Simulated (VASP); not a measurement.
Output of a VASP run:

**OUTCAR**
```
 ion  position               nearest neighbor table
   1  0.000  0.000  0.000-   2 2.73   2 2.73   2 2.73   2 2.73   2 2.73   2 2.73
   2  0.500  0.500  0.500-   1 2.73   1 2.73   1 2.73   1 2.73   1 2.73   1 2.73
  LATTYP: Found a face centered cubic cell.
 ALAT       =     5.4648124784
 Subroutine PRICEL returns:
 Original cell was already a primitive cell.
 Subroutine GETGRP returns: Found 48 space group operations
The static configuration has the point symmetry O_h .
The dynamic configuration has the point symmetry O_h .
 Subroutine INISYM returns: Found 48 space group operations
 Subroutine IBZKPT returns following result:
 Found     29 irreducible k-points:

 Following reciprocal coordinates:
            Coordinates               Weight
  0.000000  0.000000  0.000000      1.000000
  0.125000  0.000000  0.000000      8.000000
  0.250000  0.000000  0.000000      8.000000
  0.375000  0.000000  0.000000      8.000000
  0.500000  0.000000  0.000000      4.000000
  0.125000  0.125000  0.000000      6.000000
  0.250000  0.125000  0.000000     24.000000
  0.375000  0.125000  0.000000     24.000000
  0.500000  0.125000  0.000000     24.000000
 -0.375000  0.125000  0.000000     24.000000
 -0.250000  0.125000  0.000000     24.000000
 -0.125000  0.125000  0.000000     12.000000
  0.250000  0.250000  0.000000      6.000000
  0.375000  0.250000  0.000000     24.000000
  0.500000  0.250000  0.000000     24.000000
 -0.375000  0.250000  0.000000     24.000000
 -0.250000  0.250000  0.000000     12.000000
  0.375000  0.375000  0.000000      6.000000
  0.500000  0.375000  0.000000     24.000000
 -0.375000  0.375000  0.000000     12.000000
  0.500000  0.500000  0.000000      3.000000
  0.375000  0.250000  0.125000     24.000000
  0.500000  0.250000  0.125000     48.000000
 -0.375000  0.250000  0.125000     24.000000
  0.500000  0.375000  0.125000     24.000000
 -0.375000  0.375000  0.125000     48.000000
 -0.250000  0.375000  0.125000     24.000000
 -0.375000  0.500000  0.125000     12.000000
 -0.250000  0.500000  0.250000      6.000000
   k-points           NKPTS =     29   k-points in BZ     NKDIM =     29   number of bands    NBANDS=      8
   number of dos      NEDOS =    301   number of ions     NIONS =      2
   total plane-waves  NPLWV =  21952
   dimension x,y,z NGX =    28 NGY =   28 NGZ =   28
   dimension x,y,z NGXF=    56 NGYF=   56 NGZF=   56
   ions per type =               1   1
   PREC   = accura    normal or accurate (medium, high low for compatibility)
   ISTART =      0    job   : 0-new  1-cont  2-samecut
   ICHARG =      2    charge: 1-file 2-atom 10-const
   ISPIN  =      1    spin polarized calculation?
   LNONCOLLINEAR =      F non collinear calculations
   LSORBIT =      F    spin-orbit coupling
   INIWAV =      1    electr: 0-lowe 1-rand  2-diag
   ENCUT  =  480.0 eV  35.28 Ry    5.94 a.u.   6.90  6.90  6.90*2*pi/ulx,y,z
   NELM   =    100;   NELMIN=  2; NELMDL= -5     # of ELM steps
   EDIFF  = 0.1E-06   stopping-criterion for ELM
   LREAL  =      F    real-space projection
   NLSPLINE    = F    spline interpolate recip. space projectors
   LMAXMIX     =    4 max onsite mixed and CHGCAR
   VOSKOWN=      0    Vosko Wilk Nusair interpolation
   EDIFFG = 0.1E-05   stopping-criterion for IOM
   NSW    =      0    number of steps for IOM
   NBLOCK =      1;   KBLOCK =      1    inner block; outer block
   IBRION =     -1    ionic relax: 0-MD 1-quasi-New 2-CG
   NFREE  =      0    steps in history (QN), initial steepest desc. (CG)
   ISIF   =      2    stress and relaxation
   ISYM   =      2    0-nonsym 1-usesym 2-fastsym
   TEIN   =    0.0    initial temperature
   TEBEG  =    0.0;   TEEND  =   0.0 temperature during run
   SMASS  =  -3.00    Nose mass-parameter (am)
   PSTRESS=    0.0 pullay stress
   NELECT =       8.0000    total number of electrons
   EFERMI =   0.00;   METHOD = LEGACY
   ISMEAR =     0;   SIGMA  =   0.05  broadening in eV -4-tet -1-fermi 0-gaus
   IALGO  =     38    algorithm
...
```

File OSZICAR:
```
       N       E                     dE             d eps       ncg     rms          rms(c)
DAV:   1     0.923539843461E+01    0.92354E+01   -0.34840E+03   480   0.769E+02
DAV:   2    -0.216775136753E+02   -0.30913E+02   -0.28981E+02   600   0.101E+02
DAV:   3    -0.227245094853E+02   -0.10470E+01   -0.10470E+01   560   0.259E+01
DAV:   4    -0.227280702323E+02   -0.35607E-02   -0.35607E-02   696   0.177E+00
DAV:   5    -0.227280744127E+02   -0.41804E-05   -0.41803E-05   584   0.511E-02    0.340E+00
DAV:   6    -0.213459161669E+02    0.13822E+01   -0.10079E+00   536   0.688E+00    0.252E+00
DAV:   7    -0.211598351680E+02    0.18608E+00   -0.43457E-01   464   0.364E+00    0.777E-01
DAV:   8    -0.213302946272E+02   -0.17046E+00   -0.24801E-01   520   0.415E+00    0.646E-01
DAV:   9    -0.213173299796E+02    0.12965E-01   -0.52722E-02   488   0.223E+00    0.159E-01
DAV:  10    -0.213166689988E+02    0.66098E-03   -0.18978E-04   696   0.151E-01    0.163E-01
DAV:  11    -0.213723169382E+02   -0.55648E-01   -0.18900E-02   488   0.129E+00    0.138E-01
DAV:  12    -0.213784607360E+02   -0.61438E-02   -0.48045E-03   576   0.854E-01    0.123E-01
DAV:  13    -0.213795114065E+02   -0.10507E-02   -0.93393E-04   464   0.249E-01    0.174E-01
DAV:  14    -0.213794856903E+02    0.25716E-04   -0.52050E-04   472   0.197E-01    0.173E-01
DAV:  15    -0.213795521007E+02   -0.66410E-04   -0.25769E-05   520   0.591E-02    0.166E-01
DAV:  16    -0.213795524620E+02   -0.36126E-06   -0.59137E-07   640   0.116E-02    0.160E-01
DAV:  17    -0.213795909170E+02   -0.38455E-04   -0.15963E-05   480   0.574E-02    0.131E-01
DAV:  18    -0.213795927302E+02   -0.18133E-05   -0.21446E-06   480   0.210E-02    0.122E-01
DAV:  19    -0.213796125939E+02   -0.19864E-04   -0.81685E-06   512   0.406E-02    0.888E-02
DAV:  20    -0.213796135779E+02   -0.98400E-06   -0.17815E-05   488   0.514E-02    0.461E-02
DAV:  21    -0.213796170019E+02   -0.34240E-05   -0.61122E-06   528   0.294E-02    0.225E-02
DAV:  22    -0.213796163128E+02    0.68903E-06   -0.14801E-06   488   0.146E-02    0.144E-02
DAV:  23    -0.213796165071E+02   -0.19429E-06   -0.27831E-06   480   0.171E-02    0.532E-03
DAV:  24    -0.213796148019E+02    0.17053E-05   -0.29059E-07   496   0.733E-03    0.239E-03
DAV:  25    -0.213796152433E+02   -0.44141E-06   -0.47061E-08   376   0.274E-03    0.156E-03
DAV:  26    -0.213796143150E+02    0.92826E-06   -0.12712E-08   256   0.154E-03    0.125E-04
DAV:  27    -0.213796147312E+02   -0.41624E-06   -0.49949E-09   256   0.984E-04    0.773E-05
DAV:  28    -0.213796145746E+02    0.15668E-06   -0.57598E-10   256   0.299E-04    0.123E-05
DAV:  29    -0.213796146374E+02   -0.62848E-07   -0.77758E-11   256   0.112E-04
   1 F= -.21379615E+02 E0= -.21379615E+02  d E =-.294976E-13
```

**OUTCAR**
```
------------------------ aborting loop because EDIFF is reached ----------------------------------------
  FORCE on cell =-STRESS in cart. coord.  units (eV):
  Direction    XX          YY          ZZ          XY          YZ          ZX
  --------------------------------------------------------------------------------------
  Total       -0.0059327     -0.0059327     -0.0059327     -0.0000000     -0.0000000      0.0000000
  in kB       -0.2329675     -0.2329675     -0.2329675     -0.0000000     -0.0000000      0.0000000
  external PRESSURE =      -0.2329675 kB  Pullay stress =       0.0000000 kB
  volume of cell :       40.80
      direct lattice vectors                 reciprocal lattice vectors
     0.000000000  2.732406239  2.732406239    -0.182988896  0.182988896  0.182988896
     2.732406239  0.000000000  2.732406239     0.182988896 -0.182988896  0.182988896
     2.732406239  2.732406239  0.000000000     0.182988896  0.182988896 -0.182988896
 POSITION                                       TOTAL-FORCE (eV/Angst)
 -----------------------------------------------------------------------------------
      0.00000      0.00000      0.00000        -0.000000     -0.000000      0.000000
      2.73241      2.73241      2.73241         0.000000      0.000000     -0.000000
 -----------------------------------------------------------------------------------
    total drift:                                0.000000      0.000000      0.000000
  FREE ENERGIE OF THE ION-ELECTRON SYSTEM (eV)
  ---------------------------------------------------
  free  energy   TOTEN  =       -21.3796146374 eV

  energy  without entropy=      -21.3796146374  energy(sigma->0) =      -21.37961464
```
(Selected blocks of OUTCAR.)

**POSCAR**
```
MgSe
1
   -0.0000000000     2.7324062392     2.7324062392
    2.7324062392    -0.0000000000     2.7324062392
    2.7324062392     2.7324062392     0.0000000000
Mg Se
1 1
Direct
  1.0000000000   1.0000000000   0.0000000000
  0.5000000000   0.5000000000   0.5000000000
```

**Question.** Write an INCAR and KPOINTS that could have produced this output.

**Answer.** Several could match; the one computed here: the input of the run itself, r2SCAN meta-GGA, plane waves, VASP's PBE PAW potentials (set 64).

### INCAR
```
! general
SYSTEM  = MgSe
PREC    = Accurate
ENCUT   = 480
LREAL   = .FALSE.
LASPH   = .TRUE.

! electronic loop
EDIFF   = 1E-7
NELM    = 100
ALGO    = Normal
LMAXMIX = 4
LMIXTAU = .TRUE.

! smearing
ISMEAR  = 0
SIGMA   = 0.05

! functional
METAGGA = R2SCAN

! ions
ISIF    = 2

! output
LWAVE   = .FALSE.
LCHARG  = .FALSE.
```

KPOINTS:
```
Automatic mesh
0
Gamma
  8 8 8
0 0 0
```

POTCAR, in this order: Mg Se (PBE.64 set). Program: vasp_std.

The compound is MgSe in the rock salt structure. It was relaxed first.
